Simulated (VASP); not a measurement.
# Mg3CoO4 (Pm-3m) in VASP: a series of runs

Mg3CoO4 is run at these levels: r2SCAN; tasks: single point.

Program: VASP 6.6.1. These are calculated values, not measurements. Logs are shortened: lines on timing, memory, paths and dates and some standing lists are left out, and cuts for length are marked.

### Step 1. The cell of the first run

Symmetry: Pm-3m, No. 221, cubic system. The conventional cell has a = 3.800 Å, b = 3.800 Å, c = 3.800 Å, α = 90.00°, β = 90.00°, γ = 90.00°. Within 2.5 Å of Co (site symmetry m-3m) lie 6 O at 1.90 Å. Within 2.5 Å of Mg (site symmetry 4/mmm) lie 6 O at 1.90 Å. Within 2.5 Å of O (site symmetry m-3m) lie 6 Mg at 1.90 Å. O (site symmetry 4/mmm) has 2 Co at 1.90 Å and 4 Mg at 1.90 Å within 2.5 Å.

### Step 2. Single point, r2SCAN, collinear spin, ferromagnetic start

Input file POSCAR:

```
Mg3CoO4
1.0
    3.8000000000      0.0000000000      0.0000000000
    0.0000000000      3.8000000000      0.0000000000
    0.0000000000      0.0000000000      3.8000000000
Co Mg O
1 3 4
Direct
    0.0000000000      0.0000000000      0.0000000000
    0.0000000000      0.5000000000      0.5000000000
    0.5000000000      0.0000000000      0.5000000000
    0.5000000000      0.5000000000      0.0000000000
    0.5000000000      0.5000000000      0.5000000000
    0.5000000000      0.0000000000      0.0000000000
    0.0000000000      0.5000000000      0.0000000000
    0.0000000000      0.0000000000      0.5000000000
```

Input file INCAR.step1:

```
PREC = Accurate
ENCUT = 660
ISMEAR = -1
SIGMA = 0.1
LREAL = F
LASPH = T
NELM = 200
ISPIN = 2
MAGMOM = 3 0 0 0 0 0 0 0
LMAXMIX = 4
NBANDS = 34
GGA = PE
ALGO = Normal
EDIFF = 1E-5
LWAVE = T
LCHARG = F
GGA_COMPAT = F
```

Input file INCAR.step2:

```
PREC = Accurate
ENCUT = 660
EDIFF = 1E-6
ISMEAR = -1
SIGMA = 0.1
LREAL = F
LASPH = T
NELM = 200
ALGO = Normal
ISIF = 2
LWAVE = F
LCHARG = F
ISPIN = 2
MAGMOM = 3 0 0 0 0 0 0 0
LORBIT = 11
LMAXMIX = 4
METAGGA = R2SCAN
LMIXTAU = T
NBANDS = 34
ISTART = 1
GGA_COMPAT = F
```

Input file KPOINTS:

```
Automatic mesh
0
Gamma
  1 1 1
```

Potentials or basis: VASP PAW PBE potentials, release 64 (Co, Mg, O).

The run is started by

```sh
> cat potpaw_PBE.64/Co/POTCAR potpaw_PBE.64/Mg/POTCAR potpaw_PBE.64/O/POTCAR > POTCAR
> cp INCAR.step1 INCAR
> mpirun -np 1 vasp_gam > vasp.out
> cp INCAR.step2 INCAR
> mpirun -np 1 vasp_gam > vasp.out
```

OUTCAR:

```text
PREC = Accurate
   ENCUT = 660
   EDIFF = 1E-6
   ISMEAR = -1
   LREAL = F
   LASPH = T
   NELM = 200
   ISIF = 2
   ISPIN = 2
   LORBIT = 11
   METAGGA = R2SCAN
   ISTART = 1

 ion  position               nearest neighbor table
   1  0.000  0.000  0.000-   6 1.90   7 1.90   8 1.90   8 1.90   7 1.90   6 1.90   2 2.69   3 2.69
                             2 2.69   2 2.69   4 2.69   3 2.69   2 2.69   3 2.69   4 2.69   4 2.69
   2  0.000  0.500  0.500-   5 1.90   7 1.90   8 1.90   7 1.90   8 1.90   5 1.90   1 2.69   4 2.69
                             1 2.69   1 2.69   3 2.69   3 2.69   1 2.69   3 2.69   4 2.69   4 2.69
   3  0.500  0.000  0.500-   5 1.90   6 1.90   8 1.90   6 1.90   5 1.90   8 1.90   1 2.69   4 2.69
                             1 2.69   2 2.69   4 2.69   2 2.69   4 2.69   1 2.69   2 2.69   4 2.69
   4  0.500  0.500  0.000-   5 1.90   6 1.90   7 1.90   5 1.90   6 1.90   7 1.90   2 2.69   3 2.69
                             1 2.69   1 2.69   3 2.69   2 2.69   3 2.69   1 2.69   2 2.69   3 2.69
   5  0.500  0.500  0.500-   2 1.90   3 1.90   4 1.90   4 1.90   3 1.90   2 1.90
   6  0.500  0.000  0.000-   1 1.90   3 1.90   4 1.90   3 1.90   4 1.90   1 1.90
   7  0.000  0.500  0.000-   1 1.90   2 1.90   4 1.90   2 1.90   1 1.90   4 1.90
   8  0.000  0.000  0.500-   1 1.90   2 1.90   3 1.90   1 1.90   2 1.90   3 1.90

  LATTYP: Found a simple cubic cell.
 ALAT       =     3.8000000000

  Lattice vectors:

 A1 = (   3.8000000000,   0.0000000000,   0.0000000000)
 A2 = (   0.0000000000,   3.8000000000,   0.0000000000)
 A3 = (   0.0000000000,   0.0000000000,   3.8000000000)

Analysis of symmetry for initial positions (statically):
=====================================================================
 Subroutine PRICEL returns:
 Original cell was already a primitive cell.

 Routine SETGRP: Setting up the symmetry group for a
 simple cubic supercell.

 Subroutine GETGRP returns: Found 48 space group operations
 (whereof 48 operations were pure point group operations)
 out of a pool of 48 trial point group operations.

The static configuration has the point symmetry O_h .

Analysis of symmetry for dynamics (positions and initial velocities):
=====================================================================
 Subroutine PRICEL returns:
 Original cell was already a primitive cell.

 Routine SETGRP: Setting up the symmetry group for a
 simple cubic supercell.

 Subroutine GETGRP returns: Found 48 space group operations
 (whereof 48 operations were pure point group operations)
 out of a pool of 48 trial point group operations.

The dynamic configuration has the point symmetry O_h .

Analysis of structural, dynamic, and magnetic symmetry:
=====================================================================
 Subroutine PRICEL returns:
 Original cell was already a primitive cell.

 Routine SETGRP: Setting up the symmetry group for a
 simple cubic supercell.

 Subroutine GETGRP returns: Found 48 space group operations
 (whereof 48 operations were pure point group operations)
 out of a pool of 48 trial point group operations.

The overall configuration has the point symmetry O_h .

 Subroutine INISYM returns: Found 48 space group operations
 (whereof 48 operations are pure point group operations),
 and found     1 'primitive' translations

----------------------------------------------------------------------------------------

                                     Primitive cell

  volume of cell :      54.8720

  direct lattice vectors                    reciprocal lattice vectors
     3.800000000  0.000000000  0.000000000     0.263157895  0.000000000  0.000000000
     0.000000000  3.800000000  0.000000000     0.000000000  0.263157895  0.000000000
     0.000000000  0.000000000  3.800000000     0.000000000  0.000000000  0.263157895

  length of vectors
     3.800000000  3.800000000  3.800000000     0.263157895  0.263157895  0.263157895

  position of ions in fractional coordinates (direct lattice)
     0.000000000  0.000000000  0.000000000
     0.000000000  0.500000000  0.500000000
     0.500000000  0.000000000  0.500000000
     0.500000000  0.500000000  0.000000000
     0.500000000  0.500000000  0.500000000
     0.500000000  0.000000000  0.000000000
     0.000000000  0.500000000  0.000000000
     0.000000000  0.000000000  0.500000000

  ion indices of the primitive-cell ions
   primitive index   ion index
                 1           1
                 2           2
                 3           3
                 4           4
                 5           5
                 6           6
                 7           7
                 8           8

----------------------------------------------------------------------------------------

 KPOINTS: Automatic mesh

Automatic generation of k-mesh.
 Grid dimensions read from file:
 generate k-points for:    1    1    1

 Generating k-lattice:

  Cartesian coordinates                     Fractional coordinates (reciprocal lattice)
     0.263157895  0.000000000  0.000000000     1.000000000  0.000000000  0.000000000
     0.000000000  0.263157895  0.000000000     0.000000000  1.000000000  0.000000000
     0.000000000  0.000000000  0.263157895     0.000000000  0.000000000  1.000000000

  Length of vectors
     0.263157895  0.263157895  0.263157895

  Shift w.r.t. Gamma in fractional coordinates (k-lattice)
     0.000000000  0.000000000  0.000000000

 Subroutine IBZKPT returns following result:
 ===========================================

 Found      1 irreducible k-points:

 Following reciprocal coordinates:
            Coordinates               Weight
  0.000000  0.000000  0.000000      1.000000
   k-points           NKPTS =      1   k-points in BZ     NKDIM =      1   number of bands    NBANDS=     34
   number of dos      NEDOS =    301   number of ions     NIONS =      8
   total plane-waves  NPLWV =  32768
   dimension x,y,z NGX =    32 NGY =   32 NGZ =   32
   dimension x,y,z NGXF=    64 NGYF=   64 NGZF=   64
   ions per type =               1   3   4
   NGX,Y,Z   is equivalent  to a cutoff of  14.00, 14.00, 14.00 a.u.
   NGXF,Y,Z  is equivalent  to a cutoff of  28.00, 28.00, 28.00 a.u.
 SYSTEM =  unknown system
   PREC   = accura    normal or accurate (medium, high low for compatibility)
   ISTART =      1    job   : 0-new  1-cont  2-samecut
   ICHARG =      0    charge: 1-file 2-atom 10-const
   ISPIN  =      2    spin polarized calculation?
   LNONCOLLINEAR =      F non collinear calculations
   LSORBIT =      F    spin-orbit coupling
   LASPH  =      T    aspherical Exc in radial PAW
   ENCUT  =  660.0 eV  48.51 Ry    6.96 a.u.   7.96  7.96  7.96*2*pi/ulx,y,z
   NELM   =    200;   NELMIN=  2; NELMDL=  0     # of ELM steps
   EDIFF  = 0.1E-05   stopping-criterion for ELM
   LREAL  =      F    real-space projection
   EDIFFG = 0.1E-04   stopping-criterion for IOM
   NSW    =      0    number of steps for IOM
   IBRION =     -1    ionic relax: 0-MD 1-quasi-New 2-CG
   NFREE  =      0    steps in history (QN), initial steepest desc. (CG)
   ISIF   =      2    stress and relaxation
   ISYM   =      2    0-nonsym 1-usesym 2-fastsym
   POTIM  = 0.5000    time-step for ionic-motion
   TEBEG  =    0.0;   TEEND  =   0.0 temperature during run
   PSTRESS=    0.0 pullay stress
   NELECT =      39.0000    total number of electrons
   NUPDOWN=      -1.0000    fix difference up-down
   EMIN   =  10.00;   EMAX   =-10.00  energy-range for DOS
   EFERMI =   0.00;   METHOD = LEGACY
   ISMEAR =    -1;   SIGMA  =   0.10  broadening in eV -4-tet -1-fermi 0-gaus
   EFERMI_NEDOS =   21; number of points for ismear=-14 and -15
   IALGO  =     38    algorithm
   IMIX   =      4    mixing-type and parameters
     AMIX     =   0.40;   BMIX     =  1.00
     AMIX_MAG =   1.60;   BMIX_MAG =  1.00
  volume/ion in A,a.u.               =       6.86        46.29
  Fermi-wavevector in a.u.,A,eV,Ry     =   1.460986  2.760864 29.041371  2.134481
  Thomas-Fermi vector in A             =   2.577371
   LORBIT       =     11    0 simple, 1 ext, 2 COOP (PROOUT), +10 PAW based schemes
   METAGGA = R2SCAN    functional components
   LHFCALC =     F    Hartree Fock is set to
   AEXX    =    0.0000 exact exchange contribution
   IVDW    =     0    specifies the selected vdW correction
   LEPSILON=     F    determine dielectric tensor
   LRPA    =     F    only Hartree local field effects (RPA)
 spin polarized calculation
  energy-cutoff  :      660.00
  volume of cell :       54.87
 maximum number of plane-waves:      1052
 NGX is ok and might be reduce to    30
   NGX = 15   NGY = 15   NGZ = 15

 number of electron      39.0000029 magnetization       2.8974508

 Free energy of the ion-electron system (eV)
  ---------------------------------------------------
  ext. energy  EPLUGINS =         0.00000000
  ---------------------------------------------------
  free energy    TOTEN  =       -57.20681765 eV

  energy without entropy =      -56.92775708  energy(sigma->0) =      -57.06728736

 E-fermi :   7.1867     XC(G=0): -13.7728

 val. band max:        7.0603898199   @ k =   0.0000   0.0000   0.0000
 cond. band min:      10.9744237380   @ k =   0.0000   0.0000   0.0000
 fundamental gap:      3.9140339181
 Fermi energy:         7.1867214583

 spin component 1

 k-point     1 :       0.0000    0.0000    0.0000
  band No.  band energies     occupation
      1     -13.4194      1.00000
      2     -11.0433      1.00000
      3     -11.0433      1.00000
      4     -10.8224      1.00000
      5       1.1287      1.00000
      6       1.1287      1.00000
[... 23 lines left out ...]
     30      24.7493      0.00000
     31      24.7493      0.00000
 Fermi energy:         7.1867214583

 spin component 2

 k-point     1 :       0.0000    0.0000    0.0000
  band No.  band energies     occupation
      1     -13.2764      1.00000
      2     -10.7902      1.00000
      3     -10.7902      1.00000
      4     -10.6883      1.00000
      5       1.2616      1.00000
      6       1.2616      1.00000
[... 23 lines left out ...]
     30      24.9212      0.00000
     31      24.9212      0.00000
 [bands above 31 left out]

------------------------ aborting loop because EDIFF is reached ----------------------------------------

  FORCE on cell =-STRESS in cart. coord.  units (eV):
  Direction    XX          YY          ZZ          XY          YZ          ZX
  --------------------------------------------------------------------------------------
  -------------------------------------------------------------------------------------
  Total       42.4364336     42.4364336     42.4364336      0.0000000      0.0000000      0.0000000
  in kB     1239.0780717   1239.0780717   1239.0780717      0.0000000      0.0000000      0.0000000
  external PRESSURE =    1239.0780717 kB  Pullay stress =       0.0000000 kB

 VOLUME and BASIS-vectors are now :
 -----------------------------------------------------------------------------
  energy-cutoff  :      660.00
  volume of cell :       54.87
      direct lattice vectors                 reciprocal lattice vectors
     3.800000000  0.000000000  0.000000000     0.263157895  0.000000000  0.000000000
     0.000000000  3.800000000  0.000000000     0.000000000  0.263157895  0.000000000
     0.000000000  0.000000000  3.800000000     0.000000000  0.000000000  0.263157895

 POSITION                                       TOTAL-FORCE (eV/Angst)
 -----------------------------------------------------------------------------------
      0.00000      0.00000      0.00000         0.000000      0.000000      0.000000
      0.00000      1.90000      1.90000         0.000000      0.000000      0.000000
      1.90000      0.00000      1.90000         0.000000      0.000000      0.000000
      1.90000      1.90000      0.00000         0.000000      0.000000      0.000000
      1.90000      1.90000      1.90000         0.000000      0.000000      0.000000
      1.90000      0.00000      0.00000         0.000000      0.000000      0.000000
      0.00000      1.90000      0.00000         0.000000      0.000000      0.000000
      0.00000      0.00000      1.90000         0.000000      0.000000      0.000000
 -----------------------------------------------------------------------------------
    total drift:                                0.000000      0.000000     -0.000000

  FREE ENERGIE OF THE ION-ELECTRON SYSTEM (eV)
  ---------------------------------------------------
  free  energy   TOTEN  =       -57.2068176468 eV

  energy  without entropy=      -56.9277570799  energy(sigma->0) =      -57.06728736

 total charge

# of ion       s       p       d       tot
------------------------------------------
    1        0.179   1.184   7.025   8.387
    2        0.064   0.495   0.048   0.607
    3        0.064   0.495   0.048   0.607
    4        0.064   0.495   0.048   0.607
    5        1.526   3.897   0.000   5.424
    6        1.518   3.879   0.000   5.397
    7        1.518   3.879   0.000   5.397
    8        1.518   3.879   0.000   5.397
--------------------------------------------------
tot          6.450  18.202   7.170  31.823

 magnetization (x)

# of ion       s       p       d       tot
------------------------------------------
    1        0.006   0.046   2.572   2.624
    2       -0.000  -0.001  -0.000  -0.002
    3       -0.000  -0.001  -0.000  -0.002
    4       -0.000  -0.001  -0.000  -0.002
    5        0.001   0.051   0.000   0.052
    6        0.017   0.047   0.000   0.065
    7        0.017   0.047   0.000   0.065
    8        0.017   0.047   0.000   0.065
--------------------------------------------------
tot          0.058   0.235   2.571   2.864
```

Wall time 65 s (1 thread of Intel Xeon 8481C, shared host); peak memory 0.21 GiB.

What came out:

- Free energy: -57.2068 eV
- Pressure: 123.9 GPa
- Net moment: 2.90 μB per cell
- Site moments: Co +2.62; Mg -0.00; O +0.05, +0.07 (each value once) μB
- Valence electrons inside the program's atomic spheres: Co 8.39; Mg 0.61; O 5.42, 5.40 (each value once)

Caveat: the k points lie up to 1.65 Å⁻¹ apart, too coarse for converged energies, forces and pressures; the PAW data sets were made with another functional, which shifts forces and pressure a little; a cell with one magnetic atom can't hold antiferromagnetic order, which such compounds often take.

(Continued in part 2 of 2.)
